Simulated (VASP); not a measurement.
Data:

```
CELL_PARAMETERS angstrom
      3.89088     0.00000     0.00000
      0.00000     3.89088     0.00000
      0.00000     0.00000     3.89088
ATOMIC_POSITIONS crystal
  Cr 0.00000 0.00000 0.00000
  Pd 0.00000 0.50000 0.50000
  Pd 0.50000 0.00000 0.50000
  Pd 0.50000 0.50000 0.00000
```

Method: PBEsol GGA, VASP's PBE PAW potentials (set 64) (plane waves; VASP). Numerical set-up: 300 eV cut-off, 9×9×9 Γ-centred mesh, Gaussian smearing of 0.27 eV, potentials Cr_pv Pd.

At this cut-off the stress carries a Pulay error, which pulls relaxed volumes low. The run has a spin-polarised start. Other spin orders were not tried in this run.

Give the stress tensor in GPa (positive for a compressed cell).

```
-7.40   0.00   0.00
 0.00  -7.40   0.00
 0.00   0.00  -7.40
```
The pressure is its mean diagonal, -7.40 GPa.

The structure comes from a computed database's CrPd3 entry; how it stands against other phases isn't given here. The cell was not relaxed at this level.
